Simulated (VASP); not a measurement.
# IrS (Fm-3m) in VASP: further runs

Aim: see how the results for IrS move with the level of theory and the settings. Levels: HSE(alpha, omega). Tasks: single point.

All numbers are computed with VASP 6.6.1; they aren't measurements. Logs are shortened: lines on timing, memory, paths and dates and some standing lists are left out, and cuts for length are marked.

**1. The crystal as given**

The structure is cubic, space group Fm-3m (No. 225). The conventional cell has a = 5.344 Å, b = 5.344 Å, c = 5.344 Å, α = 90.00°, β = 90.00°, γ = 90.00°. Ir (site symmetry m-3m) is surrounded by 6 S at 2.67 Å. Around S (site symmetry m-3m) lie 6 Ir at 2.67 Å.

The cell was built by a generator and needn't be a form met in nature.

**2. Single point, HSE(alpha, omega)**

The input, POSCAR:

```
IrS
1.0
    0.0000000000      2.6721059400      2.6721059400
    2.6721059400      0.0000000000      2.6721059400
    2.6721059400      2.6721059400      0.0000000000
Ir S
1 1
Direct
    0.0000000000      0.0000000000      0.0000000000
    0.5000000000      0.5000000000      0.5000000000
```

The input, INCAR.step1:

```
PREC = Accurate
ENCUT = 520
EDIFF = 1E-5
ISMEAR = -1
SIGMA = 0.05
LREAL = F
LASPH = T
NELM = 100
ALGO = Normal
ISIF = 2
LWAVE = T
LCHARG = F
GGA = PE
```

The input, INCAR.step2:

```
PREC = Accurate
ENCUT = 520
EDIFF = 1E-6
ISMEAR = -1
SIGMA = 0.05
LREAL = F
LASPH = T
NELM = 100
ALGO = Normal
ISIF = 2
LWAVE = F
LCHARG = F
GGA = PE
LHFCALC = T
HFSCREEN = 0.1
AEXX = 0.25
PRECFOCK = Fast
ISTART = 1
```

The input, KPOINTS:

```
regular mesh
0
Gamma
  5 5 5
```

Potentials or basis: VASP PAW PBE potentials, release 64 (Ir, S).

On the command line:

```bash
cat potpaw_PBE.64/Ir/POTCAR potpaw_PBE.64/S/POTCAR > POTCAR
cp INCAR.step1 INCAR
mpirun -np 1 vasp_std > vasp.out
cp INCAR.step2 INCAR
mpirun -np 1 vasp_std > vasp.out
```

OUTCAR:

```text
PREC = Accurate
   ENCUT = 520
   EDIFF = 1E-6
   ISMEAR = -1
   LREAL = F
   LASPH = T
   NELM = 100
   ISIF = 2
   GGA = PE
   LHFCALC = T
   HFSCREEN = 0.1
   AEXX = 0.25
   PRECFOCK = Fast
   ISTART = 1

 ion  position               nearest neighbor table
   1  0.000  0.000  0.000-   2 2.67   2 2.67   2 2.67   2 2.67   2 2.67   2 2.67
   2  0.500  0.500  0.500-   1 2.67   1 2.67   1 2.67   1 2.67   1 2.67   1 2.67

  LATTYP: Found a face centered cubic cell.
 ALAT       =     5.3442118800

  Lattice vectors:

 A1 = (   0.0000000000,   2.6721059400,   2.6721059400)
 A2 = (   2.6721059400,   0.0000000000,   2.6721059400)
 A3 = (   2.6721059400,   2.6721059400,   0.0000000000)

Analysis of symmetry for initial positions (statically):
=====================================================================
 Subroutine PRICEL returns:
 Original cell was already a primitive cell.

 Routine SETGRP: Setting up the symmetry group for a
 face centered cubic supercell.

 Subroutine GETGRP returns: Found 48 space group operations
 (whereof 48 operations were pure point group operations)
 out of a pool of 48 trial point group operations.

The static configuration has the point symmetry O_h .

Analysis of symmetry for dynamics (positions and initial velocities):
=====================================================================
 Subroutine PRICEL returns:
 Original cell was already a primitive cell.

 Routine SETGRP: Setting up the symmetry group for a
 face centered cubic supercell.

 Subroutine GETGRP returns: Found 48 space group operations
 (whereof 48 operations were pure point group operations)
 out of a pool of 48 trial point group operations.

The dynamic configuration has the point symmetry O_h .

 Subroutine INISYM returns: Found 48 space group operations
 (whereof 48 operations are pure point group operations),
 and found     1 'primitive' translations

----------------------------------------------------------------------------------------

                                     Primitive cell

  volume of cell :      38.1585

  direct lattice vectors                    reciprocal lattice vectors
     0.000000000  2.672105940  2.672105940    -0.187118330  0.187118330  0.187118330
     2.672105940  0.000000000  2.672105940     0.187118330 -0.187118330  0.187118330
     2.672105940  2.672105940  0.000000000     0.187118330  0.187118330 -0.187118330

  length of vectors
     3.778928460  3.778928460  3.778928460     0.324098454  0.324098454  0.324098454

  position of ions in fractional coordinates (direct lattice)
     0.000000000  0.000000000  0.000000000
     0.500000000  0.500000000  0.500000000

  ion indices of the primitive-cell ions
   primitive index   ion index
                 1           1
                 2           2

----------------------------------------------------------------------------------------

 KPOINTS: regular mesh

Automatic generation of k-mesh.
 Grid dimensions read from file:
 generate k-points for:    5    5    5

 Generating k-lattice:

  Cartesian coordinates                     Fractional coordinates (reciprocal lattice)
    -0.037423666  0.037423666  0.037423666     0.200000000  0.000000000  0.000000000
     0.037423666 -0.037423666  0.037423666     0.000000000  0.200000000  0.000000000
     0.037423666  0.037423666 -0.037423666     0.000000000  0.000000000  0.200000000

  Length of vectors
     0.064819691  0.064819691  0.064819691

  Shift w.r.t. Gamma in fractional coordinates (k-lattice)
     0.000000000  0.000000000  0.000000000

 Subroutine IBZKPT returns following result:
 ===========================================

 Found     10 irreducible k-points:

 Following reciprocal coordinates:
            Coordinates               Weight
  0.000000  0.000000  0.000000      1.000000
  0.200000  0.000000  0.000000      8.000000
  0.400000  0.000000  0.000000      8.000000
  0.200000  0.200000  0.000000      6.000000
  0.400000  0.200000  0.000000     24.000000
 -0.400000  0.200000  0.000000     24.000000
 -0.200000  0.200000  0.000000     12.000000
  0.400000  0.400000  0.000000      6.000000
 -0.400000  0.400000  0.000000     12.000000
 -0.400000  0.400000  0.200000     24.000000
   k-points           NKPTS =     10   k-points in BZ     NKDIM =    125   number of bands    NBANDS=     11
   number of dos      NEDOS =    301   number of ions     NIONS =      2
   total plane-waves  NPLWV =  21952
   dimension x,y,z NGX =    28 NGY =   28 NGZ =   28
   dimension x,y,z NGXF=    56 NGYF=   56 NGZF=   56
   ions per type =               1   1
   NGX,Y,Z   is equivalent  to a cutoff of  12.32, 12.32, 12.32 a.u.
   NGXF,Y,Z  is equivalent  to a cutoff of  24.64, 24.64, 24.64 a.u.
 SYSTEM =  unknown system
   PREC   = accura    normal or accurate (medium, high low for compatibility)
   ISTART =      1    job   : 0-new  1-cont  2-samecut
   ICHARG =      0    charge: 1-file 2-atom 10-const
   ISPIN  =      1    spin polarized calculation?
   LNONCOLLINEAR =      F non collinear calculations
   LSORBIT =      F    spin-orbit coupling
   LASPH  =      T    aspherical Exc in radial PAW
   ENCUT  =  520.0 eV  38.22 Ry    6.18 a.u.   7.03  7.03  7.03*2*pi/ulx,y,z
   NELM   =    100;   NELMIN=  2; NELMDL=  0     # of ELM steps
   EDIFF  = 0.1E-05   stopping-criterion for ELM
   LREAL  =      F    real-space projection
   EDIFFG = 0.1E-04   stopping-criterion for IOM
   NSW    =      0    number of steps for IOM
   IBRION =     -1    ionic relax: 0-MD 1-quasi-New 2-CG
   NFREE  =      0    steps in history (QN), initial steepest desc. (CG)
   ISIF   =      2    stress and relaxation
   ISYM   =      3    0-nonsym 1-usesym 2-fastsym
   POTIM  = 0.5000    time-step for ionic-motion
   TEBEG  =    0.0;   TEEND  =   0.0 temperature during run
   PSTRESS=    0.0 pullay stress
   NELECT =      15.0000    total number of electrons
   NUPDOWN=      -1.0000    fix difference up-down
   EMIN   =  10.00;   EMAX   =-10.00  energy-range for DOS
   EFERMI =   0.00;   METHOD = LEGACY
   ISMEAR =    -1;   SIGMA  =   0.05  broadening in eV -4-tet -1-fermi 0-gaus
   EFERMI_NEDOS =   21; number of points for ismear=-14 and -15
   IALGO  =     38    algorithm
   IMIX   =      1    mixing-type and parameters
     AMIX     =   0.40;   BMIX     =  1.00
     AMIX_MAG =   1.60;   BMIX_MAG =  1.00
  volume/ion in A,a.u.               =      19.08       128.75
  Fermi-wavevector in a.u.,A,eV,Ry     =   1.199246  2.266246 19.567773  1.438191
  Thomas-Fermi vector in A             =   2.335114
   LORBIT       =      0    0 simple, 1 ext, 2 COOP (PROOUT), +10 PAW based schemes
   GGA     = PE    functional components
   LHFCALC =     T    Hartree Fock is set to
   PRECFOCK=fast      Normal, Fast or Accurate (Low or Medium for compatibility)
   ENCUT4O =  -1.0   cutoff for four orbital integrals eV
   NKREDX  =     1    reduce k-point grid by
   NKREDY  =     1    reduce k-point grid by
   NKREDZ  =     1    reduce k-point grid by
   AEXX    =    0.2500 exact exchange contribution
   HFSCREEN=    0.1000 screening length (either q_TF or 0.3 A-1)
   HFSCREENC=   0.1000 screening length for correlation (either q_TF or 0.3 A-1)
   ENCUTFOCK=  -1.0 apply spherical cutoff to Coloumb kernel
   IVDW    =     0    specifies the selected vdW correction
   LEPSILON=     F    determine dielectric tensor
   LRPA    =     F    only Hartree local field effects (RPA)
 non-spin polarized calculation
  energy-cutoff  :      520.00
  volume of cell :       38.16
 maximum number of plane-waves:      1032
  NGX = 16; NGY = 16; NGZ = 16

 number of electron      15.0000003 magnetization

 Free energy of the ion-electron system (eV)
  ---------------------------------------------------
  ext. energy  EPLUGINS =         0.00000000
  ---------------------------------------------------
  free energy    TOTEN  =       -14.47076623 eV

  energy without entropy =      -14.45968906  energy(sigma->0) =      -14.46522764

 E-fermi :   5.7040     XC(G=0):  -8.9525

 val. band max:        5.4847658405   @ k =   0.2000   0.2000   0.0000
 cond. band min:       5.7260017945   @ k =  -0.4000   0.4000   0.0000
 fundamental gap:      0.2412359540
 Fermi energy:         5.7040358121

 k-point     1 :       0.0000    0.0000    0.0000
  band No.  band energies     occupation
      1     -10.8225      2.00000
      2       2.3693      2.00000
      3       2.3693      2.00000
      4       2.3693      2.00000
      5       3.0833      2.00000
      6       3.0833      2.00000
      7       3.0833      2.00000
      8       3.4631      2.00000
      9       3.4631      2.00000
     10       7.2624      0.00000
     11      17.0557      0.00000

 k-point     2 :       0.2000    0.0000    0.0000
  band No.  band energies     occupation
      1     -10.4160      2.00000
      2       0.2337      2.00000
      3       1.0706      2.00000
      4       1.0706      2.00000
      5       2.8315      2.00000
      6       2.8316      2.00000
      7       3.2779      2.00000
      8       6.1110      0.00058
      9       6.1111      0.00058
     10       9.4535      0.00000
     11      14.6190      0.00000

 k-point     3 :       0.4000    0.0000    0.0000
  band No.  band energies     occupation
      1      -9.5977      2.00000
      2      -2.1216      2.00000
      3      -0.0105      2.00000
      4      -0.0105      2.00000
      5       3.4778      2.00000
      6       3.4778      2.00000
      7       3.8794      2.00000
      8       8.6773      0.00000
      9       8.6774      0.00000
     10      10.0156      0.00000
     11      13.4455      0.00000

 k-point     4 :       0.2000    0.2000    0.0000
  band No.  band energies     occupation
      1     -10.3301      2.00000
      2      -0.3329      2.00000
      3       1.6296      2.00000
      4       1.6296      2.00000
      5       2.0099      2.00000
      6       3.6675      2.00000
      7       4.1134      2.00000
      8       4.1134      2.00000
      9       5.4848      1.97539
     10      10.7926      0.00000
     11      14.2262      0.00000

 k-point     5 :       0.4000    0.2000    0.0000
  band No.  band energies     occupation
      1      -9.7521      2.00000
      2      -1.3428      2.00000
      3       0.2611      2.00000
      4       0.7015      2.00000
      5       2.6113      2.00000
      6       3.6977      2.00000
      7       3.9739      2.00000
      8       6.0370      0.00256
      9       7.4963      0.00000
     10      10.3430      0.00000
     11      12.8171      0.00000

 k-point     6 :      -0.4000    0.2000    0.0000
  band No.  band energies     occupation
      1      -9.4420      2.00000
      2      -1.8852      2.00000
      3      -0.1273      2.00000
      4       0.0235      2.00000
      5       3.4800      2.00000
      6       3.5210      2.00000
      7       3.9759      2.00000
      8       6.7038      0.00000
      9       8.3736      0.00000
     10      10.7917      0.00000
     11      12.4851      0.00000

 k-point     7 :      -0.2000    0.2000    0.0000
  band No.  band energies     occupation
      1      -9.9120      2.00000
      2      -1.1565      2.00000
      3       0.2135      2.00000
      4       0.5765      2.00000
      5       2.9391      2.00000
      6       3.6516      2.00000
      7       4.3218      2.00000
      8       4.7234      2.00000
      9       8.6608      0.00000
     10      11.3321      0.00000
     11      13.1708      0.00000

 k-point     8 :       0.4000    0.4000    0.0000
  band No.  band energies     occupation
      1      -9.6955      2.00000
      2      -0.8475      2.00000
      3       1.4836      2.00000
      4       1.5884      2.00000
      5       1.5884      2.00000
      6       3.9938      2.00000
      7       4.0575      2.00000
      8       4.0575      2.00000
      9       6.5158      0.00000
     10       7.3187      0.00000
     11      15.4195      0.00000

 k-point     9 :      -0.4000    0.4000    0.0000
  band No.  band energies     occupation
      1      -9.5157      2.00000
      2      -0.4345      2.00000
      3      -0.2232      2.00000
      4       0.7872      2.00000
      5       2.4821      2.00000
      6       3.7694      2.00000
      7       4.0538      2.00000
      8       5.7260      0.78381
      9       5.7896      0.30595
     10       8.5865      0.00000
     11      14.5625      0.00000

 k-point    10 :      -0.4000    0.4000    0.2000
  band No.  band energies     occupation
      1      -9.4898      2.00000
      2      -1.0637      2.00000
      3       0.0790      2.00000
      4       0.1102      2.00000
      5       3.2127      2.00000
      6       3.6971      2.00000
      7       4.1071      2.00000
      8       5.0852      1.99999
      9       6.7368      0.00000
     10      10.6607      0.00000
     11      13.5312      0.00000

------------------------ aborting loop because EDIFF is reached ----------------------------------------

  FORCE on cell =-STRESS in cart. coord.  units (eV):
  Direction    XX          YY          ZZ          XY          YZ          ZX
  --------------------------------------------------------------------------------------
  -------------------------------------------------------------------------------------
  Total       -6.4768730     -6.4768730     -6.4768730      0.0000000     -0.0000000     -0.0000000
  in kB     -271.9474236   -271.9474236   -271.9474236      0.0000000     -0.0000000     -0.0000000
  external PRESSURE =    -271.9474236 kB  Pullay stress =       0.0000000 kB

 VOLUME and BASIS-vectors are now :
 -----------------------------------------------------------------------------
  energy-cutoff  :      520.00
  volume of cell :       38.16
      direct lattice vectors                 reciprocal lattice vectors
     0.000000000  2.672105940  2.672105940    -0.187118330  0.187118330  0.187118330
     2.672105940  0.000000000  2.672105940     0.187118330 -0.187118330  0.187118330
     2.672105940  2.672105940  0.000000000     0.187118330  0.187118330 -0.187118330

 POSITION                                       TOTAL-FORCE (eV/Angst)
 -----------------------------------------------------------------------------------
      0.00000      0.00000      0.00000         0.000000      0.000000      0.000000
      2.67211      2.67211      2.67211        -0.000000     -0.000000     -0.000000
 -----------------------------------------------------------------------------------
    total drift:                               -0.000017      0.000016     -0.000026

  FREE ENERGIE OF THE ION-ELECTRON SYSTEM (eV)
  ---------------------------------------------------
  free  energy   TOTEN  =       -14.4707662293 eV

  energy  without entropy=      -14.4596890595  energy(sigma->0) =      -14.46522764
```

It took 12 min on 1 thread of Intel Xeon Platinum 8259CL at 2.50GHz (Skylake/Cascade Lake), shared host; peak memory 0.27 GiB.

Results:

```
Free energy            : -14.4708 eV
Pressure               : -27.2 GPa
Band gap on the k mesh : none (metal or under the smearing width)
```

Levels at points of the mesh, in eV from the Fermi level:
```csv
k point,band 5,band 6,band 7,band 8,band 9,band 10
"(0.00, 0.00, 0.00)",-2.62,-2.62,-2.62,-2.24,-2.24,1.56
```

Caveat: the k mesh is coarse (spacing up to 0.41 Å⁻¹), so the values aren't converged, least of all with exact exchange; the PAW data sets were made with another functional, which shifts forces and pressure a little.

[end of part 1 of 2]
